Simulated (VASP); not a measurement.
Crystal: Ca2TiN2.

```
Ca Ti N
1.0
     6.94139    0.00000    0.00000
     0.00000    6.94139    0.00000
     0.00000    0.00000    3.79824
Ca Ti N
4 2 4
Direct
  0.17314 0.67314 0.50000
  0.32686 0.17314 0.50000
  0.82686 0.32686 0.50000
  0.67314 0.82686 0.50000
  0.00000 0.00000 0.00000
  0.50000 0.50000 0.00000
  0.37478 0.87478 0.00000
  0.12522 0.37478 0.00000
  0.62522 0.12522 0.00000
  0.87478 0.62522 0.00000
```

The cell was built by a generator and needn't be a form met in nature.

```yaml
Program: VASP 6.6.1
Task: relaxation of cell and atoms
Functional: PBE
Potentials_or_basis: VASP PAW PBE potentials, release 64 (Ca_sv, Ti_sv, N)
Cutoff: 520 eV
k_mesh: 2 × 2 × 4
Occupations: gaussian, width 0.15 eV
Spin: no spin polarisation
```

At the start: pressure -14.9 GPa; volume 18.30 Å³/atom.

Where does the relaxation end?

Over 13 steps the energy falls by 721.1 meV/atom and the volume is 13.86 Å³/atom (-24.3 %); space group P4/mbm (No. 127, to 0.05 Å).

Step by step:
| step | energy change (eV) | largest force (eV/Å) | pressure (GPa) | volume (Å³) |
| --- | --- | --- | --- | --- |
| 1 | 0.0000 | 2.2276 | -14.95 | 183.01 |
| 2 | -3.9159 | 2.7535 | -1.94 | 141.34 |
| 3 | -4.1437 | 2.6817 | 8.62 | 129.15 |
| 4 | -5.9009 | 1.2524 | 13.01 | 125.61 |
| 5 | -6.1141 | 0.9770 | 16.67 | 123.94 |
| 6 | -6.4437 | 0.9829 | -7.06 | 149.77 |
| 7 | -7.0699 | 0.2366 | 2.25 | 136.84 |
| 8 | -7.0999 | 0.3339 | -0.97 | 140.49 |
| 9 | -7.1013 | 0.3005 | -0.72 | 140.10 |
| 10 | -7.2030 | 0.1481 | -0.42 | 140.17 |
| 11 | -7.2038 | 0.1722 | -0.48 | 140.17 |
| 12 | -7.2103 | 0.0912 | -0.09 | 139.27 |
| 13 | -7.2111 | 0.0386 | 0.39 | 138.58 |

Final structure:
```
CELL_PARAMETERS angstrom
6.24405 0.00000 0.00000
0.00000 6.24405 0.00000
0.00000 0.00000 3.55432
ATOMIC_POSITIONS crystal
Ca 0.14414 0.64414 0.50000
Ca 0.35586 0.14414 0.50000
Ca 0.85586 0.35586 0.50000
Ca 0.64414 0.85586 0.50000
Ti 0.00000 0.00000 0.00000
Ti 0.50000 0.50000 0.00000
N 0.31500 0.81500 0.00000
N 0.18500 0.31500 0.00000
N 0.68500 0.18500 0.00000
N 0.81500 0.68500 0.00000
```

Caveat: the k mesh is coarse (spacing up to 0.45 Å⁻¹), so the values aren't converged; the volume moved by over 15 % at a fixed basis, so the end points are rough.

Timing: the PBE cell relaxation behind this (10 atoms in its input) took 9.1 min on one MPI rank of Intel Xeon 6975P-C (Granite Rapids). Command: `mpirun -np 1 vasp_std > vasp.out`. The host was shared, so the time is rough.
